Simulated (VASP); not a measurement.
A 62-atom supercell of GaP (zinc blende) holds Ga vacancy with a neighbouring P vacancy in charge state +1. It is relaxed twice with PBE, with the total moment held at 1 and at 3 μB, and each energy is then computed with HSE06 at the fixed PBE geometry. These are HSE06 screened hybrid, VASP's PBE PAW potentials (set 64) (plane waves; VASP 6.6.1) values and carry that method's errors. Numerical set-up: PREC = Normal, LREAL = Auto, ISYM = 0, NELECT = 247.0, EDIFF = 1E-5, 400 eV cut-off, 1×1×1 Γ-centred mesh, Gaussian smearing of 0.050 eV, potentials Ga P.

The cell is charged, with a uniform compensating background. The supercell is sampled at Γ alone, which is coarse: total energies, pressure and levels can be off, energies of defects by several tenths of an eV.

Question: Which spin state lies lower, and by how much?

Answer: The state with 3 μB lies lower, by 0.05 eV. That is less than the error that sampling at Γ alone can bring, so the order of the two states isn't settled.

The cell is a supercell with a defect, built from GaP (zinc blende). The cell's shape and the atoms' positions come from PBE relaxations.
